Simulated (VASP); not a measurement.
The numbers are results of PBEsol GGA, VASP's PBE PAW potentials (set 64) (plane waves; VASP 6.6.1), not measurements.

Input for VASP

**KPOINTS**
```
K-points
0
Gamma
7 7 7
0 0 0
```

**INCAR**
```
! general
SYSTEM  = SrS
PREC    = Accurate
ENCUT   = 530
LREAL   = .FALSE.   ! projection in real space or not
LASPH   = .TRUE.   ! aspherical one-centre terms

! electronic loop
EDIFF   = 1E-7   ! SCF stop (eV)
NELM    = 100
ALGO    = Normal
LMAXMIX = 4

! smearing
ISMEAR  = 0   ! Gaussian
SIGMA   = 0.05   ! width (eV)

! functional
GGA     = PS

! ions
IBRION  = 6
NSW     = 1
ISIF    = 3   ! ions, shape and volume
POTIM   = 0.015   ! step
NFREE   = 2

! output
LWAVE   = .FALSE.
LCHARG  = .FALSE.
```

POSCAR:
```
SrS
1
    0.0000000000     2.9884081997     2.9884081997
    2.9884081997     0.0000000000     2.9884081997
    2.9884081997     2.9884081997     0.0000000000
Sr S
1 1
Direct
  0.0000000000   0.0000000000   0.0000000000
  0.5000000000   0.5000000000   0.5000000000
```

POTCAR, in this order: Sr_sv S (PBE.64 set). Program: vasp_std.

The resulting files:

OSZICAR:
```
...
DAV:   6    -0.105871221859E+02    0.13156E-04   -0.45315E-05  2920   0.597E-02    0.177E-02
DAV:   7    -0.105871210204E+02    0.11656E-05   -0.51062E-06  3924   0.155E-02    0.781E-03
DAV:   8    -0.105871204344E+02    0.58600E-06   -0.30759E-07  2872   0.507E-03    0.157E-03
DAV:   9    -0.105871204536E+02   -0.19295E-07   -0.61446E-08  1992   0.198E-03
   8 F= -.10587120E+02 E0= -.10587120E+02  d E =-.164077E-12
       N       E                     dE             d eps       ncg     rms          rms(c)
DAV:   1    -0.106024969333E+02   -0.15376E-01   -0.87435E-01  2596   0.712E+00    0.751E-01
DAV:   2    -0.105921762698E+02    0.10321E-01   -0.10063E-02  2988   0.894E-01    0.437E-01
DAV:   3    -0.105870732408E+02    0.51030E-02   -0.95388E-03  2948   0.917E-01    0.100E-01
DAV:   4    -0.105871062342E+02   -0.32993E-04   -0.30471E-04  2904   0.156E-01    0.622E-02
DAV:   5    -0.105871204545E+02   -0.14220E-04   -0.13540E-05  3348   0.355E-02    0.634E-03
DAV:   6    -0.105871204886E+02   -0.34129E-07   -0.36664E-07  3088   0.452E-03
   9 F= -.10587120E+02 E0= -.10587120E+02  d E =-.160021E-12
       N       E                     dE             d eps       ncg     rms          rms(c)
DAV:   1    -0.105903429095E+02   -0.32225E-02   -0.81500E-01  2612   0.680E+00    0.500E-01
DAV:   2    -0.105874609914E+02    0.28819E-02   -0.81660E-03  3000   0.772E-01    0.303E-01
DAV:   3    -0.105868794995E+02    0.58149E-03   -0.47342E-03  3012   0.647E-01    0.572E-02
DAV:   4    -0.105869938850E+02   -0.11439E-03   -0.16143E-04  2996   0.113E-01    0.374E-02
DAV:   5    -0.105871229231E+02   -0.12904E-03   -0.20698E-05  3164   0.428E-02    0.252E-03
DAV:   6    -0.105871237272E+02   -0.80411E-06   -0.97776E-07  3144   0.816E-03    0.141E-03
DAV:   7    -0.105871212141E+02    0.25131E-05   -0.38932E-08  2236   0.178E-03    0.244E-04
DAV:   8    -0.105871208074E+02    0.40677E-06   -0.69493E-09  1920   0.690E-04    0.139E-04
DAV:   9    -0.105871205827E+02    0.22464E-06   -0.22212E-09  1796   0.323E-04    0.263E-05
DAV:  10    -0.105871205579E+02    0.24870E-07   -0.91142E-10  1684   0.177E-04
  10 F= -.10587121E+02 E0= -.10587121E+02  d E =-.162818E-12
       N       E                     dE             d eps       ncg     rms          rms(c)
DAV:   1    -0.106024210350E+02   -0.15300E-01   -0.90689E-01  2644   0.728E+00    0.752E-01
DAV:   2    -0.105921829373E+02    0.10238E-01   -0.10687E-02  3012   0.914E-01    0.437E-01
DAV:   3    -0.105870710876E+02    0.51118E-02   -0.94761E-03  3020   0.914E-01    0.101E-01
DAV:   4    -0.105871062176E+02   -0.35130E-04   -0.29845E-04  2872   0.155E-01    0.622E-02
DAV:   5    -0.105871204580E+02   -0.14240E-04   -0.12548E-05  3244   0.350E-02    0.648E-03
DAV:   6    -0.105871204760E+02   -0.18014E-07   -0.44243E-07  3164   0.511E-03
  11 F= -.10587120E+02 E0= -.10587120E+02  d E =-.126221E-12
       N       E                     dE             d eps       ncg     rms          rms(c)
DAV:   1    -0.105949948357E+02   -0.78744E-02   -0.76900E-01  2672   0.650E+00    0.498E-01
DAV:   2    -0.105903699647E+02    0.46249E-02   -0.80401E-03  3028   0.766E-01    0.303E-01
DAV:   3    -0.105871563824E+02    0.32136E-02   -0.48041E-03  3016   0.660E-01    0.564E-02
DAV:   4    -0.105871455115E+02    0.10871E-04   -0.17931E-04  2984   0.119E-01    0.364E-02
DAV:   5    -0.105871197368E+02    0.25775E-04   -0.21441E-05  3088   0.434E-02    0.260E-03
DAV:   6    -0.105871201971E+02   -0.46032E-06   -0.10016E-06  3192   0.814E-03    0.153E-03
DAV:   7    -0.105871205246E+02   -0.32751E-06   -0.46084E-08  2280   0.197E-03    0.179E-04
DAV:   8    -0.105871205282E+02   -0.35709E-08   -0.61864E-09  1888   0.613E-04
  12 F= -.10587121E+02 E0= -.10587121E+02  d E =-.119181E-12
       N       E                     dE             d eps       ncg     rms          rms(c)
DAV:   1    -0.106024158938E+02   -0.15295E-01   -0.93628E-01  2708   0.739E+00    0.751E-01
DAV:   2    -0.105921893889E+02    0.10227E-01   -0.10647E-02  3056   0.911E-01    0.438E-01
DAV:   3    -0.105870720695E+02    0.51173E-02   -0.95047E-03  2992   0.915E-01    0.101E-01
DAV:   4    -0.105871062542E+02   -0.34185E-04   -0.30110E-04  2892   0.156E-01    0.629E-02
DAV:   5    -0.105871204583E+02   -0.14204E-04   -0.13100E-05  3248   0.357E-02    0.671E-03
DAV:   6    -0.105871204882E+02   -0.29946E-07   -0.37573E-07  3072   0.477E-03
  13 F= -.10587120E+02 E0= -.10587120E+02  d E =-.125460E-12
       N       E                     dE             d eps       ncg     rms          rms(c)
DAV:   1    -0.105891626226E+02   -0.20422E-02   -0.77292E-01   964   0.721E+00    0.444E-01
DAV:   2    -0.105886569928E+02    0.50563E-03   -0.21191E-02  1248   0.127E+00    0.282E-01
DAV:   3    -0.105877430776E+02    0.91392E-03   -0.16509E-03  1380   0.345E-01    0.972E-02
DAV:   4    -0.105877507718E+02   -0.76943E-05   -0.41218E-04  1228   0.189E-01    0.194E-02
DAV:   5    -0.105877695354E+02   -0.18764E-04   -0.19409E-05  1208   0.382E-02    0.908E-03
DAV:   6    -0.105877678559E+02    0.16795E-05   -0.15251E-06  1452   0.897E-03    0.219E-03
DAV:   7    -0.105877676569E+02    0.19902E-06   -0.70307E-08   880   0.252E-03    0.932E-04
DAV:   8    -0.105877672108E+02    0.44613E-06   -0.31804E-08   788   0.144E-03    0.186E-04
DAV:   9    -0.105877671477E+02    0.63023E-07   -0.43779E-09   720   0.613E-04
  14 F= -.10587767E+02 E0= -.10587767E+02  d E =-.131740E-14
       N       E                     dE             d eps       ncg     rms          rms(c)
DAV:   1    -0.105859667697E+02    0.18004E-02   -0.12000E+00   960   0.888E+00    0.558E-01
DAV:   2    -0.105877876710E+02   -0.18209E-02   -0.35083E-02  1184   0.153E+00    0.380E-01
DAV:   3    -0.105877687304E+02    0.18941E-04   -0.18322E-03  1484   0.239E-01    0.176E-01
DAV:   4    -0.105877639448E+02    0.47856E-05   -0.74034E-05  1640   0.688E-02    0.427E-02
DAV:   5    -0.105877670285E+02   -0.30837E-05   -0.14974E-05  1504   0.230E-02    0.112E-02
DAV:   6    -0.105877670469E+02   -0.18390E-07   -0.68738E-07  1244   0.648E-03
  15 F= -.10587767E+02 E0= -.10587767E+02  d E =-.131722E-14
       N       E                     dE             d eps       ncg     rms          rms(c)
DAV:   1    -0.105861637728E+02    0.16033E-02   -0.59858E-01   960   0.632E+00    0.299E-01
DAV:   2    -0.105878023565E+02   -0.16386E-02   -0.20931E-02  1092   0.126E+00    0.131E-01
DAV:   3    -0.105877848812E+02    0.17475E-04   -0.52167E-04  1384   0.152E-01    0.759E-02
DAV:   4    -0.105877655567E+02    0.19325E-04   -0.94756E-05  1336   0.692E-02    0.278E-02
DAV:   5    -0.105877671919E+02   -0.16352E-05   -0.16536E-05  1208   0.261E-02    0.975E-03
DAV:   6    -0.105877669579E+02    0.23400E-06   -0.20493E-06  1392   0.105E-02    0.327E-03
DAV:   7    -0.105877670790E+02   -0.12116E-06   -0.62724E-07  1196   0.541E-03    0.207E-03
DAV:   8    -0.105877670620E+02    0.17037E-07   -0.37987E-08   744   0.173E-03
  16 F= -.10587767E+02 E0= -.10587767E+02  d E =-.131946E-14
       N       E                     dE             d eps       ncg     rms          rms(c)
DAV:   1    -0.105855117813E+02    0.22553E-02   -0.74691E-01   996   0.414E+00    0.687E-01
DAV:   2    -0.105879921258E+02   -0.24803E-02   -0.27773E-02  1224   0.104E+00    0.279E-01
DAV:   3    -0.105877903396E+02    0.20179E-03   -0.56824E-04  1232   0.161E-01    0.151E-01
DAV:   4    -0.105877704520E+02    0.19888E-04   -0.31856E-04  1236   0.102E-01    0.250E-02
DAV:   5    -0.105877710915E+02   -0.63949E-06   -0.11017E-04  1204   0.662E-02    0.318E-02
DAV:   6    -0.105877669581E+02    0.41334E-05   -0.14442E-05  1180   0.272E-02    0.139E-02
DAV:   7    -0.105877671332E+02   -0.17510E-06   -0.19100E-06  1244   0.912E-03    0.758E-03
DAV:   8    -0.105877670719E+02    0.61341E-07   -0.94104E-08   808   0.226E-03
  17 F= -.10587767E+02 E0= -.10587767E+02  d E =-.131740E-14
```

### OUTCAR
```
------------------------ aborting loop because EDIFF is reached ----------------------------------------
  FORCE on cell =-STRESS in cart. coord.  units (eV):
  Direction    XX          YY          ZZ          XY          YZ          ZX
  --------------------------------------------------------------------------------------
  Total        0.0131382      0.0080061      0.0080061     -0.0000000      0.0000000      0.0000000
  in kB        0.3943623      0.2403168      0.2403168     -0.0000000      0.0000000      0.0000000
  external PRESSURE =       0.2916653 kB  Pullay stress =       0.0000000 kB
  volume of cell :       53.38
      direct lattice vectors                 reciprocal lattice vectors
     0.000000000  2.988408200  2.988408200    -0.167313154  0.167313154  0.167313154
     2.988408200  0.000000000  2.988408200     0.167313154 -0.167313154  0.167313154
     2.988408200  2.988408200  0.000000000     0.167313154  0.167313154 -0.167313154
 POSITION                                       TOTAL-FORCE (eV/Angst)
 -----------------------------------------------------------------------------------
      0.00000      0.00000      0.00000        -0.044564      0.000000      0.000000
      2.97341      2.98841      2.98841         0.044564      0.000000      0.000000
 -----------------------------------------------------------------------------------
    total drift:                                0.000291     -0.000000     -0.000000
  FREE ENERGIE OF THE ION-ELECTRON SYSTEM (eV)
  ---------------------------------------------------
  free  energy   TOTEN  =       -10.5877670719 eV

  energy  without entropy=      -10.5877670719  energy(sigma->0) =      -10.58776707

   1 f  =    5.550951 THz    34.877656 2PiTHz  185.159804 cm-1    22.956880 meV
             X         Y         Z           dx          dy          dz
      0.000000  0.000000  0.000000    -0.181821   -0.481930    0.047463
      2.988408  2.988408  2.988408     0.300823    0.797352   -0.078528

   2 f  =    5.550951 THz    34.877656 2PiTHz  185.159804 cm-1    22.956880 meV
             X         Y         Z           dx          dy          dz
      0.000000  0.000000  0.000000    -0.482573    0.184545    0.025193
      2.988408  2.988408  2.988408     0.798416   -0.305330   -0.041682

   3 f  =    5.550951 THz    34.877656 2PiTHz  185.159804 cm-1    22.956880 meV
             X         Y         Z           dx          dy          dz
      0.000000  0.000000  0.000000    -0.040405   -0.035424   -0.514471
      2.988408  2.988408  2.988408     0.066850    0.058609    0.851192

   4 f/i=    0.002192 THz     0.013774 2PiTHz    0.073126 cm-1     0.009066 meV
             X         Y         Z           dx          dy          dz
      0.000000  0.000000  0.000000    -0.013953   -0.066484   -0.853122
      2.988408  2.988408  2.988408    -0.008433   -0.040184   -0.515638

   5 f/i=    0.002192 THz     0.013774 2PiTHz    0.073126 cm-1     0.009066 meV
             X         Y         Z           dx          dy          dz
      0.000000  0.000000  0.000000    -0.425519   -0.739724    0.064606
      2.988408  2.988408  2.988408    -0.257189   -0.447098    0.039049

   6 f/i=    0.002192 THz     0.013774 2PiTHz    0.073126 cm-1     0.009066 meV
             X         Y         Z           dx          dy          dz
      0.000000  0.000000  0.000000     0.742409   -0.425230    0.020996
      2.988408  2.988408  2.988408     0.448721   -0.257014    0.012690

 ELASTIC MODULI CONTR FROM IONIC RELAXATION (kBar)
 Direction    XX          YY          ZZ          XY          YZ          ZX
 --------------------------------------------------------------------------------
 XX           0.0000      0.0000      0.0000      0.0000      0.0000      0.0000
 YY           0.0000      0.0000      0.0000      0.0000      0.0000      0.0000
 ZZ           0.0000      0.0000      0.0000      0.0000      0.0000      0.0000
 XY           0.0000      0.0000      0.0000      0.0000      0.0000      0.0000
 YZ           0.0000      0.0000      0.0000      0.0000      0.0000      0.0000
 ZX           0.0000      0.0000      0.0000      0.0000      0.0000      0.0000
 --------------------------------------------------------------------------------

 TOTAL ELASTIC MODULI (kBar)
 Direction    XX          YY          ZZ          XY          YZ          ZX
 --------------------------------------------------------------------------------
 XX        1236.7596    184.3399    184.3399     -0.0000      0.0000     -0.0000
 YY         184.3399   1236.7596    184.3399     -0.0000     -0.0000     -0.0000
 ZZ         184.3399    184.3399   1236.7596      0.0000      0.0000      0.0000
 XY          -0.0000     -0.0000      0.0000    262.9773      0.0000      0.0000
 YZ           0.0000     -0.0000      0.0000      0.0000    262.9773      0.0000
 ZX          -0.0000     -0.0000      0.0000      0.0000      0.0000    262.9773
 --------------------------------------------------------------------------------
```
(Selected blocks of OUTCAR.)

The compound is SrS in the rock salt structure. It was relaxed first.
